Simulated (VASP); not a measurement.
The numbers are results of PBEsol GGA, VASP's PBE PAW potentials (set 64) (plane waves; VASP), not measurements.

The input files of a VASP run:

### INCAR
```
LREAL = .FALSE.
LWAVE = .FALSE.
ISMEAR = 0
ALGO = Normal   ! blocked Davidson
SYSTEM = BeO
SIGMA = 0.05   ! width (eV)
ISIF = 2   ! forces and stress, cell fixed
LCHARG = .FALSE.
ENCUT = 600   ! plane-wave cut-off (eV)
NELM = 100
EDIFF = 1E-7
LASPH = .TRUE.   ! aspherical one-centre terms
GGA = PS   ! PBEsol
PREC = Accurate
```

POSCAR:
```
BeO
1.0
  1.3475550313  -2.3340341878   0.0000000000
  1.3475550313   2.3340341878   0.0000000000
  0.0000000000   0.0000000000   4.3750920580
Be O
2 2
direct
  0.6666670000   0.3333330000   0.5000633700
  0.3333330000   0.6666670000   0.0000633700
  0.6666670000   0.3333330000   0.8779366300
  0.3333330000   0.6666670000   0.3722224645
```

**KPOINTS**
```
Regular mesh
0
Gamma
10 10 6
```

POTCAR, in this order: Be O (PBE.64 set). Program: vasp_std.

Q: What will the output report for the number of irreducible k-points (NKPTS), number of bands (NBANDS), largest plane-wave count, number of space-group operations, FFT grid (NGX, NGY, NGZ)?

A: 
The number of irreducible k-points (NKPTS) is 72. The number of bands (NBANDS) is 12, the largest plane-wave count is 954 and the number of space-group operations is 6. The FFT grid (NGX, NGY, NGZ) comes out as 24 × 24 × 36.

The compound is BeO in the wurtzite structure. This cell was strained or had an atom moved on purpose.
